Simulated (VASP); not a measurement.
Set up this calculation in VASP 6.6.1, as the native input.

```yaml
Task: single point
Functional: PBE
Potentials_or_basis: VASP PAW PBE potentials, release 64 (Sr_sv, N, C, P)
Cutoff: 520 eV
k_mesh: 4 × 4 × 3
Occupations: fermi-dirac, width 0.1 eV
Spin: no spin polarisation
Dipole_correction: no
Further_INCAR_settings: ALGO = Fast; EDIFF = 1e-06; NBANDS = 22
```

The structure of SrPCN2 (a cell with a defect) lies in POSCAR:

```
SrPCN2
1.0
    2.1303790000      3.7036300000     -0.0380060000
   -2.1844600000      3.7348530000      0.0339300000
   -2.2571280000      1.2523880000      5.4036230000
Sr N C P
1 2 1 1
Direct
    0.4805927530      0.0031530083      0.4912552979
    0.0723878135      0.8454341920      0.2291820856
    0.9470692587      0.1461297527      0.7543594606
    1.0129881685      0.9597634499     -0.0023880544
    0.3806573891      0.2662023850      0.9142175570
```

The cell was built by a generator and needn't be a form met in nature.

These files were run (other wordings do the same):

INCAR

```
SYSTEM = SrPCN2
  ALGO = Fast
  EDIFF = 1E-6
  ENCUT = 520
  GGA = PE
  ISIF = 2
  ISMEAR = -1
  LASPH = .TRUE.
  LCHARG = .FALSE.
  LREAL = .FALSE.
  LWAVE = .FALSE.
  NBANDS = 22
  NELM = 100
  PREC = Accurate
  SIGMA = 0.1
```

KPOINTS

```
k-points
0
G
  4 4 3
  0 0 0
```

Potentials or basis: VASP PAW PBE potentials, release 64 (Sr_sv, N, C, P).

Run with:

```console
$ cat potpaw_PBE.64/Sr_sv/POTCAR potpaw_PBE.64/N/POTCAR potpaw_PBE.64/C/POTCAR potpaw_PBE.64/P/POTCAR > POTCAR
$ mpirun -np 1 vasp_std > vasp.out
```

It gave:

```yaml
Pressure: -2.1 GPa
Largest_force: 2.242 eV/Å
Band_gap_on_the_k_mesh: none (metal or under the smearing width)
```

Caveat: the k mesh is coarse (spacing up to 0.47 Å⁻¹), so the values aren't converged; the standard files for N, O and F lose accuracy on very short bonds.

It took 66 s on 1 thread of Intel(R) Xeon(R) Platinum 8488C (Sapphire Rapids), with other jobs on the host, peak memory 0.24 GiB.
